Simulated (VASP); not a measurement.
VASP runs on Mg (hcp) share one base input (PBE GGA, plane waves, VASP's PBE PAW potentials (set 64)) and change the settings named in each case.

INCAR:
```
LREAL=.FALSE.
LCHARG=.FALSE.
ALGO=Normal
ISIF=2
LASPH=.TRUE.
LWAVE=.FALSE.
GGA=PE   ! PBE
ISMEAR=1   ! Methfessel-Paxton
NELM=100
SIGMA=0.1   ! width (eV)
PREC=Accurate
ENCUT=400   ! plane-wave cut-off (eV)
EDIFF=1E-6
SYSTEM=Mg
```

### KPOINTS
```
Automatic mesh
0
Gamma
12 12 7
0 0 0
```

File POSCAR:
```
Mg
5.1208170
  0.3107966951  -0.5273637000   0.0000000000
  0.3107966951   0.5273637000   0.0000000000
  0.0000000000   0.0000000000   1.0000000000
Mg
2
Direct
  0.3333330000   0.6666670000   0.2500000000
  0.6918500000   0.3585160000   0.7500000000
```

POTCAR, in this order: Mg (PBE.64 set). Program: vasp_std.

```json
[
 {"change": "base run", "E(σ→0) (eV/atom)": "-1.5009", "pressure (GPa)": "1.48", "largest force (eV/Å)": "0.064", "−TS (eV)": "0.0003"},
 {"change": "GGA removed, LMIXTAU = .TRUE., METAGGA = R2SCAN", "E(σ→0) (eV/atom)": "-4.1463", "pressure (GPa)": "?", "largest force (eV/Å)": "?", "−TS (eV)": "?"},
 {"change": "IVDW = 13", "E(σ→0) (eV/atom)": "-1.5799", "pressure (GPa)": "0.92", "largest force (eV/Å)": "0.064", "−TS (eV)": "0.0003"},
 {"change": "GGA removed, LMIXTAU = .TRUE., METAGGA = TPSS", "E(σ→0) (eV/atom)": "-5.3209", "pressure (GPa)": "?", "largest force (eV/Å)": "?", "−TS (eV)": "0.0003"},
 {"change": "IVDW = 11", "E(σ→0) (eV/atom)": "-1.7099", "pressure (GPa)": "-0.02", "largest force (eV/Å)": "0.057", "−TS (eV)": "0.0003"},
 {"change": "GGA = AM", "E(σ→0) (eV/atom)": "-1.6303", "pressure (GPa)": "0.98", "largest force (eV/Å)": "0.066", "−TS (eV)": "0.0003"},
 {"change": "GGA = 91", "E(σ→0) (eV/atom)": "-1.4720", "pressure (GPa)": "1.47", "largest force (eV/Å)": "0.063", "−TS (eV)": "0.0003"}
]
```

Q: Fill in the missing entries.

A: 
- GGA removed, LMIXTAU = .TRUE., METAGGA = TPSS, pressure (GPa): 1.31
- GGA removed, LMIXTAU = .TRUE., METAGGA = TPSS, largest force (eV/Å): 0.067
- GGA removed, LMIXTAU = .TRUE., METAGGA = R2SCAN, pressure (GPa): 0.76
- GGA removed, LMIXTAU = .TRUE., METAGGA = R2SCAN, largest force (eV/Å): 0.070
- GGA removed, LMIXTAU = .TRUE., METAGGA = R2SCAN, −TS (eV): 0.0004

Energies of different potentials or functionals have different zeros.

Left out are runs that ran out of time, are held back, or changed the cell or the kind of run, fixed moments of cells without a moment, rows past the twelfth, gaps on odd meshes, pressures of charged cells and columns that move by less than the noise.

The compound is Mg in the hcp structure. The cell was not relaxed at this level, it is distorted from the ideal structure.
